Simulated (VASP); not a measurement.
Method: PBEsol GGA, VASP's PBE PAW potentials (set 64) (plane waves; VASP).

Input for VASP

File KPOINTS:
```
K-points
0
Gamma
13 13 13
0 0 0
```

**INCAR**
```
LMAXMIX=4   # l cut-off of mixed one-centre charges
ENCUT=650   # plane-wave cut-off (eV)
LWAVE=.False.
NSW=1
SIGMA=0.1   # width (eV)
LREAL=.False.   # projection in real space or not
GGA=PS   # PBEsol
NFREE=2
ALGO=Normal
ISIF=3   # ions, shape and volume
PREC=Accurate
LCHARG=.False.
EDIFF=1E-7
NELM=100
IBRION=6   # finite differences
ISMEAR=1   # Methfessel-Paxton
SYSTEM=ScN
POTIM=0.015   # step
LASPH=.True.   # aspherical one-centre terms
```

POSCAR:
```
ScN
1
    0.0000000000     2.2362564554     2.2362564554
    2.2362564554     0.0000000000     2.2362564554
    2.2362564554     2.2362564554     0.0000000000
Sc N
1 1
Direct
  0.0000000000   0.0000000000   0.0000000000
  0.5000000000   0.5000000000   0.5000000000
```

POTCAR, in this order: Sc_sv N (PBE.64 set). Program: vasp_std.

What VASP printed:

### OSZICAR
```
...
DAV:   8    -0.193253653285E+02    0.26404E-07   -0.66389E-08 10724   0.542E-03
   8 F= -.19325365E+02 E0= -.19325367E+02  d E =0.450160E-05
       N       E                     dE             d eps       ncg     rms          rms(c)
DAV:   1    -0.193428355775E+02   -0.17470E-01   -0.10605E+00 16172   0.217E+01    0.104E+00
DAV:   2    -0.193322054247E+02    0.10630E-01   -0.34546E-02 21652   0.275E+00    0.613E-01
DAV:   3    -0.193253883349E+02    0.68171E-02   -0.54874E-03 24364   0.197E+00    0.571E-02
DAV:   4    -0.193253682687E+02    0.20066E-04   -0.31771E-04 17852   0.317E-01    0.217E-02
DAV:   5    -0.193253653915E+02    0.28772E-05   -0.80075E-06 23736   0.550E-02    0.211E-03
DAV:   6    -0.193253653783E+02    0.13166E-07   -0.21842E-07 14392   0.103E-02
   9 F= -.19325365E+02 E0= -.19325367E+02  d E =0.452395E-05
       N       E                     dE             d eps       ncg     rms          rms(c)
DAV:   1    -0.193234728441E+02    0.18925E-02   -0.10265E+00 16504   0.212E+01    0.693E-01
DAV:   2    -0.193234199728E+02    0.52871E-04   -0.31398E-02 20900   0.241E+00    0.424E-01
DAV:   3    -0.193251436977E+02   -0.17237E-02   -0.30649E-03 24200   0.143E+00    0.541E-02
DAV:   4    -0.193251025133E+02    0.41184E-04   -0.24043E-04 19608   0.228E-01    0.297E-02
DAV:   5    -0.193251324679E+02   -0.29955E-04   -0.98294E-06 23804   0.769E-02    0.129E-02
DAV:   6    -0.193253503971E+02   -0.21793E-03   -0.30703E-06 23784   0.471E-02    0.115E-03
DAV:   7    -0.193253581699E+02   -0.77728E-05   -0.24020E-07 13512   0.690E-03    0.547E-04
DAV:   8    -0.193253642493E+02   -0.60794E-05   -0.17613E-08  8260   0.248E-03    0.215E-04
DAV:   9    -0.193253645980E+02   -0.34865E-06   -0.50385E-09  7424   0.130E-03    0.100E-04
DAV:  10    -0.193253650154E+02   -0.41742E-06   -0.18135E-09  7328   0.820E-04    0.116E-04
DAV:  11    -0.193253652777E+02   -0.26237E-06   -0.84000E-10  7312   0.485E-04    0.388E-05
DAV:  12    -0.193253652878E+02   -0.10052E-07   -0.37398E-10  7280   0.356E-04
  10 F= -.19325365E+02 E0= -.19325367E+02  d E =0.453188E-05
       N       E                     dE             d eps       ncg     rms          rms(c)
DAV:   1    -0.193430348515E+02   -0.17670E-01   -0.10322E+00 16360   0.219E+01    0.104E+00
DAV:   2    -0.193322484409E+02    0.10786E-01   -0.32251E-02 21536   0.281E+00    0.614E-01
DAV:   3    -0.193254251100E+02    0.68233E-02   -0.57530E-03 24336   0.199E+00    0.705E-02
DAV:   4    -0.193253803941E+02    0.44716E-04   -0.45081E-04 19224   0.323E-01    0.346E-02
DAV:   5    -0.193253669542E+02    0.13440E-04   -0.21566E-05 23504   0.125E-01    0.144E-02
DAV:   6    -0.193253653457E+02    0.16085E-05   -0.29548E-06 21040   0.255E-02    0.167E-03
DAV:   7    -0.193253653331E+02    0.12563E-07   -0.57320E-08 11860   0.493E-03
  11 F= -.19325365E+02 E0= -.19325367E+02  d E =0.452491E-05
       N       E                     dE             d eps       ncg     rms          rms(c)
DAV:   1    -0.193332393804E+02   -0.78740E-02   -0.93775E-01 16896   0.206E+01    0.692E-01
DAV:   2    -0.193293313356E+02    0.39080E-02   -0.28731E-02 20512   0.232E+00    0.425E-01
DAV:   3    -0.193253865205E+02    0.39448E-02   -0.29276E-03 24612   0.145E+00    0.468E-02
DAV:   4    -0.193253824082E+02    0.41123E-05   -0.19280E-04 16676   0.213E-01    0.250E-02
DAV:   5    -0.193253658185E+02    0.16590E-04   -0.12455E-05 24040   0.930E-02    0.262E-03
DAV:   6    -0.193253651934E+02    0.62514E-06   -0.97307E-07 19688   0.147E-02    0.108E-03
DAV:   7    -0.193253652259E+02   -0.32561E-07   -0.15946E-08 10216   0.339E-03
  12 F= -.19325365E+02 E0= -.19325367E+02  d E =0.452361E-05
       N       E                     dE             d eps       ncg     rms          rms(c)
DAV:   1    -0.193429930193E+02   -0.17628E-01   -0.10405E+00 15952   0.223E+01    0.104E+00
DAV:   2    -0.193322359707E+02    0.10757E-01   -0.32670E-02 22004   0.285E+00    0.614E-01
DAV:   3    -0.193253966452E+02    0.68393E-02   -0.55497E-03 24336   0.199E+00    0.605E-02
DAV:   4    -0.193253703228E+02    0.26322E-04   -0.33976E-04 17780   0.317E-01    0.245E-02
DAV:   5    -0.193253661883E+02    0.41345E-05   -0.98620E-06 23644   0.734E-02    0.113E-02
DAV:   6    -0.193253653520E+02    0.83630E-06   -0.10018E-06 17788   0.153E-02    0.137E-03
DAV:   7    -0.193253653349E+02    0.17162E-07   -0.50658E-08 10876   0.428E-03
  13 F= -.19325365E+02 E0= -.19325367E+02  d E =0.457313E-05
       N       E                     dE             d eps       ncg     rms          rms(c)
DAV:   1    -0.193241945548E+02    0.11708E-02   -0.10667E+00  6328   0.347E+01    0.484E-01
DAV:   2    -0.193275294815E+02   -0.33349E-02   -0.57163E-02  4760   0.274E+00    0.293E-01
DAV:   3    -0.193273035023E+02    0.22598E-03   -0.22306E-03  7860   0.105E+00    0.508E-02
DAV:   4    -0.193275942513E+02   -0.29075E-03   -0.14388E-04  7124   0.226E-01    0.747E-03
DAV:   5    -0.193276063958E+02   -0.12145E-04   -0.57128E-06  7020   0.387E-02    0.372E-03
DAV:   6    -0.193276169913E+02   -0.10596E-04   -0.47690E-07  5976   0.196E-02    0.151E-03
DAV:   7    -0.193276219417E+02   -0.49504E-05   -0.11036E-07  3480   0.627E-03    0.527E-04
DAV:   8    -0.193276234375E+02   -0.14958E-05   -0.29278E-08  3044   0.365E-03    0.348E-04
DAV:   9    -0.193276236650E+02   -0.22754E-06   -0.75457E-09  2628   0.206E-03    0.112E-04
DAV:  10    -0.193276239832E+02   -0.31824E-06   -0.29960E-09  2564   0.121E-03    0.186E-04
DAV:  11    -0.193276240452E+02   -0.61907E-07   -0.13607E-09  2528   0.905E-04
  14 F= -.19327624E+02 E0= -.19327635E+02  d E =0.331521E-04
       N       E                     dE             d eps       ncg     rms          rms(c)
DAV:   1    -0.193171505154E+02    0.10473E-01   -0.17109E+00  5912   0.456E+01    0.232E-01
DAV:   2    -0.193274755209E+02   -0.10325E-01   -0.11908E-01  5176   0.372E+00    0.955E-02
DAV:   3    -0.193276168946E+02   -0.14137E-03   -0.24992E-03  7588   0.646E-01    0.450E-02
DAV:   4    -0.193276222671E+02   -0.53725E-05   -0.71390E-05  6276   0.104E-01    0.108E-02
DAV:   5    -0.193276239930E+02   -0.17258E-05   -0.61234E-06  6096   0.456E-02    0.402E-03
DAV:   6    -0.193276240437E+02   -0.50772E-07   -0.31349E-07  5540   0.926E-03
  15 F= -.19327624E+02 E0= -.19327635E+02  d E =0.331909E-04
       N       E                     dE             d eps       ncg     rms          rms(c)
DAV:   1    -0.193191020626E+02    0.85219E-02   -0.14076E+00  4776   0.311E+01    0.153E-01
DAV:   2    -0.193275237546E+02   -0.84217E-02   -0.91806E-02  5164   0.368E+00    0.615E-02
DAV:   3    -0.193276273386E+02   -0.10358E-03   -0.23265E-03  7284   0.628E-01    0.297E-02
DAV:   4    -0.193276233446E+02    0.39940E-05   -0.77302E-05  6116   0.102E-01    0.139E-02
DAV:   5    -0.193276240675E+02   -0.72292E-06   -0.70841E-06  5956   0.383E-02    0.779E-03
DAV:   6    -0.193276240929E+02   -0.25383E-07   -0.86326E-07  5676   0.229E-02
  16 F= -.19327624E+02 E0= -.19327635E+02  d E =0.330936E-04
       N       E                     dE             d eps       ncg     rms          rms(c)
DAV:   1    -0.193261486564E+02    0.14754E-02   -0.26327E+00  4704   0.112E+01    0.242E-01
DAV:   2    -0.193281598601E+02   -0.20112E-02   -0.34102E-02  6476   0.202E+00    0.125E-01
DAV:   3    -0.193276417952E+02    0.51806E-03   -0.17565E-03  6712   0.420E-01    0.508E-02
DAV:   4    -0.193276258891E+02    0.15906E-04   -0.35202E-04  6696   0.201E-01    0.248E-02
DAV:   5    -0.193276260208E+02   -0.13169E-06   -0.22485E-05  5660   0.587E-02    0.184E-02
DAV:   6    -0.193276240897E+02    0.19311E-05   -0.49760E-06  6500   0.336E-02    0.252E-03
DAV:   7    -0.193276240985E+02   -0.88733E-08   -0.11535E-06  6164   0.128E-02    0.134E-03
DAV:   8    -0.193276241091E+02   -0.10617E-07   -0.26834E-08  2792   0.268E-03
  17 F= -.19327624E+02 E0= -.19327635E+02  d E =0.331291E-04
```

**OUTCAR**
```
------------------------ aborting loop because EDIFF is reached ----------------------------------------
  FORCE on cell =-STRESS in cart. coord.  units (eV):
  Direction    XX          YY          ZZ          XY          YZ          ZX
  --------------------------------------------------------------------------------------
  Total       -0.0029365     -0.0115889     -0.0115889      0.0000000      0.0000000      0.0000000
  in kB       -0.2103490     -0.8301504     -0.8301504      0.0000000      0.0000000      0.0000000
  external PRESSURE =      -0.6235499 kB  Pullay stress =       0.0000000 kB
  volume of cell :       22.37
      direct lattice vectors                 reciprocal lattice vectors
     0.000000000  2.236256455  2.236256455    -0.223587952  0.223587952  0.223587952
     2.236256455  0.000000000  2.236256455     0.223587952 -0.223587952  0.223587952
     2.236256455  2.236256455  0.000000000     0.223587952  0.223587952 -0.223587952
 POSITION                                       TOTAL-FORCE (eV/Angst)
 -----------------------------------------------------------------------------------
      0.00000      0.00000      0.00000        -0.055130      0.000000      0.000000
      2.22126      2.23626      2.23626         0.055130      0.000000      0.000000
 -----------------------------------------------------------------------------------
    total drift:                               -0.000010     -0.000000      0.000000
  FREE ENERGIE OF THE ION-ELECTRON SYSTEM (eV)
  ---------------------------------------------------
  free  energy   TOTEN  =       -19.3276241091 eV

  energy  without entropy=      -19.3276572383  energy(sigma->0) =      -19.32763515

   1 f  =    9.177483 THz    57.663825 2PiTHz  306.127872 cm-1    37.955002 meV
             X         Y         Z           dx          dy          dz
      0.000000  0.000000  0.000000     0.000000    0.487790    0.000000
      2.236256  2.236256  2.236256     0.000000   -0.872961    0.000000

   2 f  =    9.177483 THz    57.663825 2PiTHz  306.127872 cm-1    37.955002 meV
             X         Y         Z           dx          dy          dz
      0.000000  0.000000  0.000000    -0.487790    0.000000    0.000000
      2.236256  2.236256  2.236256     0.872961    0.000000    0.000000

   3 f  =    9.177483 THz    57.663825 2PiTHz  306.127872 cm-1    37.955002 meV
             X         Y         Z           dx          dy          dz
      0.000000  0.000000  0.000000     0.000000    0.000000   -0.487790
      2.236256  2.236256  2.236256     0.000000    0.000000    0.872961

   4 f/i=    0.004973 THz     0.031246 2PiTHz    0.165879 cm-1     0.020566 meV
             X         Y         Z           dx          dy          dz
      0.000000  0.000000  0.000000     0.872961    0.000000    0.000000
      2.236256  2.236256  2.236256     0.487790    0.000000    0.000000

   5 f/i=    0.004973 THz     0.031246 2PiTHz    0.165879 cm-1     0.020566 meV
             X         Y         Z           dx          dy          dz
      0.000000  0.000000  0.000000     0.000000   -0.872961    0.000000
      2.236256  2.236256  2.236256     0.000000   -0.487790    0.000000

   6 f/i=    0.004973 THz     0.031246 2PiTHz    0.165879 cm-1     0.020566 meV
             X         Y         Z           dx          dy          dz
      0.000000  0.000000  0.000000     0.000000    0.000000    0.872961
      2.236256  2.236256  2.236256     0.000000    0.000000    0.487790

 ELASTIC MODULI CONTR FROM IONIC RELAXATION (kBar)
 Direction    XX          YY          ZZ          XY          YZ          ZX
 --------------------------------------------------------------------------------
 XX           0.0000      0.0000      0.0000      0.0000      0.0000      0.0000
 YY           0.0000      0.0000      0.0000      0.0000      0.0000      0.0000
 ZZ           0.0000      0.0000      0.0000      0.0000      0.0000      0.0000
 XY           0.0000      0.0000      0.0000      0.0000      0.0000      0.0000
 YZ           0.0000      0.0000      0.0000      0.0000      0.0000      0.0000
 ZX           0.0000      0.0000      0.0000      0.0000      0.0000      0.0000
 --------------------------------------------------------------------------------

 TOTAL ELASTIC MODULI (kBar)
 Direction    XX          YY          ZZ          XY          YZ          ZX
 --------------------------------------------------------------------------------
 XX        4275.4770   1064.7726   1064.7726     -0.0000     -0.0000      0.0000
 YY        1064.7726   4275.4770   1064.7726      0.0000      0.0000      0.0000
 ZZ        1064.7726   1064.7726   4275.4770     -0.0000      0.0000     -0.0000
 XY          -0.0000      0.0000     -0.0000   1705.2441      0.0000      0.0000
 YZ          -0.0000      0.0000      0.0000      0.0000   1705.2441      0.0000
 ZX           0.0000      0.0000     -0.0000      0.0000      0.0000   1705.2441
 --------------------------------------------------------------------------------
```
(Selected blocks of OUTCAR.)

Finite-difference elastic constants of metals are sensitive to mesh and smearing; shear constants can be off by tens of GPa.

The compound is ScN in the rock salt structure. It was relaxed first.
